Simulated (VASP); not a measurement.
# BaSiO3 in VASP: electric field gradients with PBE

Aim: the electric field gradients of BaSiO3 with PBE.

Everything below comes from runs of VASP 6.6.1. Logs are shortened: lines on timing, memory, paths and dates and some standing lists are left out, and cuts for length are marked.

**1. The cell of the first run**

The cell holds a disordered packing, 25 atoms: a = 7.539 Å, b = 7.646 Å, c = 7.286 Å, α = 95.34°, β = 90.74°, γ = 92.70°.

**2. Electric field gradients, PBE**

INCAR reads:

```
SYSTEM = BaSiO3
  PREC = Accurate
  ENCUT = 520
  EDIFF = 1E-8
  ISMEAR = 0
  SIGMA = 0.01
  LREAL = Auto
  LASPH = .True.
  NELM = 80
  ALGO = Normal
  ISIF = 2
  LWAVE = .False.
  LCHARG = .False.
  GGA = PE
  LEFG = .True.
  ISYM = 0
  NBANDS = 98
```

KPOINTS reads:

```
regular mesh
0
Gamma
  2 2 2
  0 0 0
```

POSCAR reads:

```
BaSiO3
1.0
    7.5364926900     -0.1800328300     -0.0520531500
   -0.1800328300      7.6361915800     -0.3482359500
   -0.0520531500     -0.3482359500      7.2777494600
Si Ba O
5 5 15
Direct
    0.4687353700      0.0861328800      0.2709624300
    0.0143485900      0.6132703000      0.5478419500
    0.6670928400      0.7957652500      0.0636767900
    0.5699769800      0.4015828000      1.0147420700
    0.9360005800      0.3464624200      0.8152476200
    0.2569373900      0.0603445300      0.7997037600
    0.7453540000      0.9200619200      0.6372590000
    0.4835742600      0.4801010700      0.5633533600
    0.1717827400      0.6484138400      0.0913093600
    0.9903467300      0.1589769300      0.2864565500
    0.0813503700      0.8205654800      0.5792823100
    0.4573129100      0.1433568300      0.4909739700
    0.1430266400      0.5006481400      0.4045409500
    0.3866615100      0.3972917400      0.9006271200
    0.2839809400      1.0216498400      0.1664005800
    0.5345977300      0.8243192100      0.8902026600
    0.6161248800      0.9284461200      0.2540140000
    0.0279826700      0.3107650300      0.0071279900
    0.9594968400      0.1913148500      0.6520004200
    0.0326491000      0.5322447500      0.7570777500
    0.8757149000      0.8368000200      0.0310689200
    0.5725693600      0.2563195000      0.1720359900
    0.8012416200      0.5967067400      0.5022395000
    0.6134714300      0.5948862600      0.1313806600
    0.7185826100      0.3639765500      0.8512822800
```

Potentials or basis: VASP PAW PBE potentials, release 64 (Si, Ba_sv, O).

Started as:

```
$ cat potpaw_PBE.64/Si/POTCAR potpaw_PBE.64/Ba_sv/POTCAR potpaw_PBE.64/O/POTCAR > POTCAR
$ mpirun -np 1 vasp_std > vasp.out
```

OUTCAR:

```text
SYSTEM = BaSiO3
   PREC = Accurate
   ENCUT = 520
   EDIFF = 1E-8
   ISMEAR = 0
   LREAL = Auto
   LASPH = .True.
   NELM = 80
   ISIF = 2
   GGA = PE
   ISYM = 0

 ion  position               nearest neighbor table
   1  0.469  0.086  0.271-  15 1.61  12 1.63  17 1.67  22 1.71   3 3.03   8 3.52  10 3.68   7 3.72
                             6 3.75  10 3.94
   2  0.014  0.613  0.548-  23 1.63  11 1.64  13 1.65  20 1.70   5 2.99   7 3.20   9 3.58   8 3.73
                            10 3.80
   3  0.667  0.796  0.064-  21 1.61  16 1.64  24 1.69  17 1.70   1 3.03   4 3.05   7 3.38  10 3.84
                             9 3.86
   4  0.570  0.402  0.015-  14 1.60  24 1.65  25 1.66  22 1.67   3 3.05   8 3.46   9 3.64   6 3.66

   5  0.936  0.346  0.815-  18 1.60  19 1.62  20 1.66  25 1.67   2 2.99   6 3.33   9 3.35   7 3.62
                            10 3.87
   6  0.257  0.060  0.800-  11 2.62  15 2.72  14 2.74  19 2.75  12 2.83  16 2.94  18 2.96   5 3.33
                             4 3.66   1 3.75   9 3.99   7 4.04   7 4.08   8 4.10  10 4.12  10 4.37
   7  0.745  0.920  0.637-  19 2.56  16 2.58  23 2.63  11 2.71  17 2.95  12 3.07  21 3.15   2 3.20
                             3 3.38   5 3.62   1 3.72  10 3.74   8 3.81   6 4.04   6 4.08
   8  0.484  0.480  0.563-  23 2.57  12 2.58  14 2.70  13 2.82  25 2.95  22 3.28   4 3.46   1 3.52
                             2 3.73   7 3.81   6 4.10   9 4.46   9 4.65  10 4.69
   9  0.172  0.648  0.091-  13 2.65  20 2.70  18 2.76  21 2.76  14 2.85  15 2.94   5 3.35   2 3.58
                             4 3.64   3 3.86   6 3.99  10 4.30  10 4.32   8 4.46   8 4.65
  10  0.990  0.159  0.286-  18 2.45  15 2.62  19 2.67  13 2.86  21 3.03  17 3.25   1 3.68   7 3.74
                             2 3.80   3 3.84   5 3.87   1 3.94   6 4.12   9 4.30   9 4.32   6 4.37
  11  0.081  0.821  0.579-   2 1.64   6 2.62   7 2.71
  12  0.457  0.143  0.491-   1 1.63   8 2.58   6 2.83   7 3.07
  13  0.143  0.501  0.405-   2 1.65   9 2.65   8 2.82  10 2.86
  14  0.387  0.397  0.901-   4 1.60   8 2.70   6 2.74   9 2.85
  15  0.284  0.022  0.166-   1 1.61  10 2.62   6 2.72   9 2.94
  16  0.535  0.824  0.890-   3 1.64   7 2.58   6 2.94
  17  0.616  0.928  0.254-   1 1.67   3 1.70   7 2.95  10 3.25
  18  0.028  0.311  0.007-   5 1.60  10 2.45   9 2.76   6 2.96
  19  0.959  0.191  0.652-   5 1.62   7 2.56  10 2.67   6 2.75
  20  0.033  0.532  0.757-   5 1.66   2 1.70   9 2.70
  21  0.876  0.837  0.031-   3 1.61   9 2.76  10 3.03   7 3.15
  22  0.573  0.256  0.172-   4 1.67   1 1.71   8 3.28
  23  0.801  0.597  0.502-   2 1.63   8 2.57   7 2.63
  24  0.613  0.595  0.131-   4 1.65   3 1.69
  25  0.719  0.364  0.851-   4 1.66   5 1.67   8 2.95

IMPORTANT INFORMATION: All symmetrisations will be switched off!
NOSYMM: (Re-)initialisation of all symmetry stuff for point group C_1.

----------------------------------------------------------------------------------------

                                     Primitive cell
[... 944 lines left out ...]
  external PRESSURE =      10.0091050 kB  Pullay stress =       0.0000000 kB

 VOLUME and BASIS-vectors are now :
 -----------------------------------------------------------------------------
  energy-cutoff  :      520.00
  volume of cell :      417.66
      direct lattice vectors                 reciprocal lattice vectors
     7.536492690 -0.180032830 -0.052053150     0.132771302  0.003180497  0.001101814
    -0.180032830  7.636191580 -0.348235950     0.003180497  0.131317901  0.006306231
    -0.052053150 -0.348235950  7.277749460     0.001101814  0.006306231  0.137714745

 POSITION                                       TOTAL-FORCE (eV/Angst)
 -----------------------------------------------------------------------------------
      3.50301      0.47898      1.91760         0.032763      0.007656     -0.009188
     -0.03079      4.48969      3.77275         0.026649     -0.029537      0.007518
      4.88096      5.93434      0.15159        -0.036246     -0.024390      0.061880
      4.22256      2.95881     -0.06223         0.044074     -0.026089      0.025632
      6.94935      2.19324      5.76380        -0.029955      0.001401     -0.011480
      1.88392      0.13606      5.78566         0.059032     -0.009695      0.022738
[... 17 lines left out ...]
      4.50949      4.38647      0.71706         0.014405      0.024254      0.006498
      5.30575      2.35358      6.03126         0.025124     -0.004628      0.024234
 -----------------------------------------------------------------------------------
    total drift:                                0.006560      0.003198      0.006073

  FREE ENERGIE OF THE ION-ELECTRON SYSTEM (eV)
  ---------------------------------------------------
  free  energy   TOTEN  =      -183.2212263903 eV

  energy  without entropy=     -183.2212263903  energy(sigma->0) =     -183.22122639

 Electric field gradients (V/A^2)
---------------------------------------------------------------------
 ion       V_xx      V_yy      V_zz      V_xy      V_xz      V_yz
---------------------------------------------------------------------
   1      -7.894    28.467   -20.573    -2.856   -20.539   -21.077
   2     -21.188    -8.465    29.653    -0.964    10.398   -16.572
   3     -37.725    27.778     9.947    -9.661   -11.658     6.245
   4     -14.637    11.523     3.115    -4.482   -20.513    -2.799
   5      23.250     4.732   -27.982    -0.469    -7.778    -8.926
   6      72.309    -1.624   -70.685    -2.183   -86.435   -72.628
[... 17 lines left out ...]
  24     -40.876    73.846   -32.970    29.017   -15.614     8.979
  25      43.153   -43.248     0.095    -8.597   -53.729     6.149
---------------------------------------------------------------------

 Electric field gradients after diagonalization (V/A^2)
 (convention: |V_zz| > |V_xx| > |V_yy|)
----------------------------------------------------------------------
 ion       V_xx      V_yy      V_zz     asymmetry (V_yy - V_xx)/ V_zz
----------------------------------------------------------------------
   1      36.798     4.109   -40.907       0.799
   2     -23.721   -13.862    37.582       0.262
   3      32.160     9.208   -41.367       0.555
   4      16.593    12.211   -28.804       0.152
   5      24.444     6.888   -31.333       0.560
   6     121.076    22.347  -143.423       0.688
[... 17 lines left out ...]
  24     -59.237   -21.766    81.002       0.463
  25     -44.160   -36.249    80.409       0.098
----------------------------------------------------------------------

           NMR quadrupolar parameters

 Cq : quadrupolar parameter    Cq=e*Q*V_zz/h
 eta: asymmetry parameters     (V_yy - V_xx)/ V_zz
 Q  : nuclear electric quadrupole moment in mb (millibarn)
----------------------------------------------------------------------
 ion       Cq(MHz)       eta       Q (mb)
----------------------------------------------------------------------
   1      -0.099       0.799       1.000
   2       0.091       0.262       1.000
   3      -0.100       0.555       1.000
   4      -0.070       0.152       1.000
   5      -0.076       0.560       1.000
   6      -0.347       0.688       1.000
[... 17 lines left out ...]
  24       0.196       0.463       1.000
  25       0.194       0.098       1.000
----------------------------------------------------------------------
```

stdout:

```text
POSCAR found type information on POSCAR SiBaO
 POSCAR found :  3 types and      25 ions
 scaLAPACK will be used
 LDA part: xc-table for (Slater+PW92), standard interpolation
 POSCAR, INCAR and KPOINTS ok, starting setup
 FFT: planning ... GRIDC
 FFT: planning ... GRID_SOFT
 FFT: planning ... GRID
 WAVECAR not read
 entering main loop
ion   1
     0.0000353     0.4396927     1.7470891     1.4039442     2.0638563     1.8493948
     0.0000487     0.4396927     1.7470891     1.4039442     2.0638563     1.8493948
     0.0000670     0.4396927     1.7470891     1.4039442     2.0638563     1.8493948
     0.0000923     0.4396927     1.7470891     1.4039442     2.0638563     1.8493948

     0.0000353     2.5370601    18.9713086    15.6258381    18.7817980    16.6034114
     0.0000487     2.5370577    18.9712889    15.6258219    18.7817790    16.6033946
     0.0000670     2.5370538    18.9712561    15.6257947    18.7817472    16.6033665
     0.0000923     2.5370473    18.9712017    15.6257498    18.7816946    16.6033202
[... 106 lines left out ...]
     0.0000293    -8.1020748    -0.8260685     8.2456065    -3.0036475    19.0517704
     0.0000403    -8.1020732    -0.8260682     8.2456047    -3.0036469    19.0517668
     0.0000555    -8.1020703    -0.8260677     8.2456018    -3.0036460    19.0517606
     0.0000765    -8.1020656    -0.8260669     8.2455969    -3.0036444    19.0517501

ion  12
     0.0000293     1.5384311    -0.2612901    -8.2788792    -0.4
```

Run time: 13 min. Hardware: 1 thread of Intel Xeon Platinum 8375C at 2.90GHz (Ice Lake), shared host; peak memory 0.54 GiB.

What came out:

* Free energy: -183.2212 eV
* Pressure: 1.0 GPa
* Largest force: 0.196 eV/Å
* Band gap on the k mesh: 4.03 eV (least direct gap 4.06 eV)
* Largest electric field gradient by atom: Si -40.9, +37.6, -41.4, -28.8, -31.3; Ba -143.4, +107.3, -138.7, +83.5, -176.7; O +34.6, +45.6, +46.4, +41.1, +48.9, +48.1, +67.1, +35.5, +38.5, +70.8, +44.8, +90.5, +43.8, +81.0, +80.4 V/Å²

Forces in eV/Å, atoms in the order of the input:
```
Si   0.033  0.008 -0.009
Si   0.027 -0.030  0.008
Si  -0.036 -0.024  0.062
Si   0.044 -0.026  0.026
Si  -0.030  0.001 -0.011
Ba   0.059 -0.010  0.023
Ba  -0.098  0.076 -0.047
Ba  -0.078  0.096 -0.023
Ba   0.074  0.084  0.016
Ba  -0.101 -0.099  0.135
O    0.031 -0.044 -0.067
O    0.005 -0.087  0.015
O   -0.004 -0.031  0.048
O   -0.037  0.021  0.025
O    0.035 -0.039  0.003
O   -0.090 -0.043  0.052
O    0.014 -0.011 -0.022
O    0.002  0.064 -0.129
O    0.014  0.102  0.024
O   -0.028  0.009 -0.070
O    0.033  0.025 -0.025
O    0.004 -0.009  0.003
O    0.089 -0.052 -0.065
O    0.014  0.024  0.006
O    0.025 -0.005  0.024
```

Levels at points of the mesh, in eV from the valence-band top:
```
           k point  band 78  band 79  band 80  band 81  band 82  band 83
(0.00, 0.00, 0.00)    -0.29    -0.10    -0.03     4.03     5.09     5.37
(0.50, 0.00, 0.00)    -0.34    -0.11    -0.05     4.85     5.16     5.41
(0.00, 0.50, 0.00)    -0.25    -0.07    -0.02     4.95     5.14     5.29
(0.50, 0.50, 0.00)    -0.28    -0.16    -0.01     5.00     5.30     5.41
(0.00, 0.00, 0.50)    -0.32    -0.05    -0.02     4.86     5.09     5.49
(0.50, 0.00, 0.50)    -0.30    -0.13    -0.03     5.00     5.43     5.58
(0.00, 0.50, 0.50)    -0.26    -0.06    -0.01     5.00     5.31     5.50
(0.50, 0.50, 0.50)    -0.27    -0.12     0.00     5.01     5.38     5.56
```

Electric field gradients, principal values (V/Å²):
```
 atom    least   middle  greatest (by size)
 1 Si    4.109   36.798             -40.907
 2 Si  -13.862  -23.721              37.582
 3 Si    9.208   32.160             -41.367
 4 Si   12.211   16.593             -28.804
 5 Si    6.888   24.444             -31.333
 6 Ba   22.347  121.076            -143.423
 7 Ba  -24.839  -82.511             107.350
 8 Ba   35.832  102.911            -138.743
 9 Ba   -9.282  -74.170              83.452
10 Ba   51.967  124.721            -176.689
 11 O  -12.915  -21.704              34.619
 12 O  -17.484  -28.069              45.553
 13 O  -19.277  -27.083              46.360
 14 O  -12.513  -28.624              41.137
 15 O  -21.235  -27.699              48.934
 16 O  -18.176  -29.934              48.110
 17 O  -13.896  -53.254              67.149
 18 O   -3.652  -31.864              35.516
 19 O  -13.881  -24.583              38.463
 20 O  -11.723  -59.123              70.846
 21 O  -14.013  -30.820              44.833
 22 O  -42.407  -48.083              90.490
 23 O  -13.542  -30.244              43.786
 24 O  -21.766  -59.237              81.002
 25 O  -36.249  -44.160              80.409
```

Caveat: the k points lie up to 0.43 Å⁻¹ apart; without QUAD_EFG the Cq values of the log hold for a quadrupole moment of 1 mb, not for the nuclei; spin-orbit coupling is left out, which moves the levels of the heavy elements.
